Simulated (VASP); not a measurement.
A VASP calculation is set up with these files.

**INCAR**
```
! general
SYSTEM   =  AlAs
PREC     =  Accurate
ENCUT    =  400
LREAL    =  .FALSE.
LASPH    =  .TRUE.

! electronic loop
EDIFF    =  1E-6
NELM     =  100
ALGO     =  Normal
LMAXMIX  =  4
LMIXTAU  =  .TRUE.

! smearing
ISMEAR   =  0
SIGMA    =  0.05

! functional
METAGGA  =  R2SCAN

! ions
IBRION   =  2
NSW      =  60
ISIF     =  3
EDIFFG   =  -0.02

! output
LWAVE    =  .FALSE.
LCHARG   =  .FALSE.
```

File POSCAR:
```
AlAs
1.0
  4.0155164758   0.0000000000   0.0000000000
 -2.0077582379   3.4775388574   0.0000000000
  0.0000000000   0.0000000000   6.5874448031
Al As
2 2
Direct
  0.3333330000   0.6666670000   0.0007213624
  0.6666670000   0.3333330000   0.5007213624
  0.3333330000   0.6666670000   0.3752786376
  0.6666670000   0.3333330000   0.8752786376
```

**KPOINTS**
```
Automatic mesh
0
Gamma
6 6 3
0 0 0
```

POTCAR, in this order: Al As (PBE.64 set). Program: vasp_std.

Q: Write an equivalent input for the unnamed code.

A: One equivalent input (not run):
Unnamed-code input:
```yaml
crystal:
  lattice:
    - [4.0155165, 0.0000000, 0.0000000]
    - [-2.0077582, 3.4775389, 0.0000000]
    - [0.0000000, 0.0000000, 6.5874448]
  atoms:
    - { symbol: Al, position: [0.3333330, 0.6666670, 0.0007214] }
    - { symbol: Al, position: [0.6666670, 0.3333330, 0.5007214] }
    - { symbol: As, position: [0.3333330, 0.6666670, 0.3752786] }
    - { symbol: As, position: [0.6666670, 0.3333330, 0.8752786] }
kpoints:
  mp_grid: { grid: [6, 6, 3] }
hamiltonian:
  xc: r2scan
  pseudopotentials: { kind: paw }
scf:
  occupations: { method: gaussian, width: 0.05 }
  max_iter: 100
relax:
  max_steps: 60
  f_tol: 0.02
  cell: {}
output: { forces: true, stress: true, eigenvalues: true }
```
What does not carry over: each code has its own PAW files, so the cut-off isn't converted (ENCUT is set for VASP's; basis.ecutwfc is left out, and the unnamed code then takes the one that its files recommend); the unnamed code stops its SCF on the density residual and VASP on the energy change (EDIFF).

The structure comes from a computed database's AlAs entry (P6_3mc); how it stands against other phases isn't given here. This run relaxes it. Symmetry was kept, so distortions that lower it aren't found. The start is the result of an earlier pass.
